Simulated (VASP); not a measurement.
Write the native input for VASP 6.6.1 that does the following.

```yaml
Task: single point
Functional: PBEsol
Potentials_or_basis: VASP PAW PBE potentials, release 64 (In_d, Bi_d)
Cutoff: 520 eV
k_mesh: 8 × 8 × 11
Occupations: fermi-dirac, width 0.05 eV
Spin: no spin polarisation
Dipole_correction: no
Further_INCAR_settings: ALGO = Normal; EDIFF = 1e-06; NBANDS = 28
```

The structure of In2Bi lies in POSCAR:

```
In2Bi
1.0
    5.6383623857      0.0000000000      0.0000000000
   -2.8191811929      4.8829650618      0.0000000000
    0.0000000000      0.0000000000      3.2778923683
In Bi
2 1
Direct
    0.6666666667      0.3333333333      0.5000000000
    0.3333333333      0.6666666667      0.5000000000
    0.0000000000      0.0000000000      0.0000000000
```

These files were run (other wordings do the same):

INCAR

```
SYSTEM = In2Bi
ALGO = Normal
EDIFF = 1E-6
ENCUT = 520
GGA = PS
ISIF = 2
ISMEAR = -1
LASPH = .TRUE.
LCHARG = .FALSE.
LREAL = .FALSE.
LWAVE = .FALSE.
NBANDS = 28
NELM = 100
PREC = Accurate
SIGMA = 0.05
```

KPOINTS

```
k-points
0
G
  8 8 11
  0 0 0
```

Potentials or basis: VASP PAW PBE potentials, release 64 (In_d, Bi_d).

Command:

```console
$ cat potpaw_PBE.64/In_d/POTCAR potpaw_PBE.64/Bi_d/POTCAR > POTCAR
$ mpirun -np 1 vasp_std > vasp.out
```

It gave:

* Pressure: -2.8 GPa
* Band gap on the k mesh: zero (an odd number of electrons rules out a gap without spin polarisation)

Caveat: the PAW data sets were made with another functional, which shifts forces and pressure a little; spin-orbit coupling is left out, which moves the levels of the heavy elements.

Wall time 46 s on 1 thread of Intel(R) Xeon(R) 6975P-C (Granite Rapids), with other jobs on the host, peak memory 0.28 GiB.
